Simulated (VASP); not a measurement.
Band gaps of CdTe (space group F-43m) from VASP (PAW), without and with spin-orbit coupling. Semilocal levels are at their own relaxed cell, hybrids and mBJ at PBE's; 0.00 means no gap at that level.  Unless said otherwise, spin-orbit coupling is left out, though it shifts the bands of the heavy elements here.

The cell of the PBEsol run:

```cif
data_CdTe
_chemical_formula_sum 'Cd1 Te1'
_space_group_name_H-M_alt 'P 1'
_space_group_IT_number 1
_cell_length_a 4.58509
_cell_length_b 4.58509
_cell_length_c 4.58509
_cell_angle_alpha 60.000
_cell_angle_beta 60.000
_cell_angle_gamma 60.000
loop_
_space_group_symop_operation_xyz
  'x, y, z'
loop_
_atom_site_label
_atom_site_type_symbol
_atom_site_fract_x
_atom_site_fract_y
_atom_site_fract_z
_atom_site_occupancy
Cd1 Cd 0.00000 0.00000 0.00000 1
Te1 Te 0.25000 0.25000 0.25000 1
```

| level | gap without SOC (eV) | gap with SOC (eV) | shift (eV) |
|---|---|---|---|
| PBEsol | 0.66 | ? | ? |

Q: Complete the blanks.

A: 
- PBEsol, gap with SOC (eV): 0.38
- PBEsol, shift (eV): -0.28

Only levels that ran to the end are used. Left out are those held back, those with too coarse a band path, GW runs whose mesh misses a band edge, hybrids' fits of cells that aren't cubic and levels without matching references; a question may draw on a part of the rest.

The structure comes from a measured CdTe entry (F-43m) of the Crystallography Open Database, whose conditions weren't checked. It was relaxed first. Symmetry was kept, so distortions that lower it aren't found.
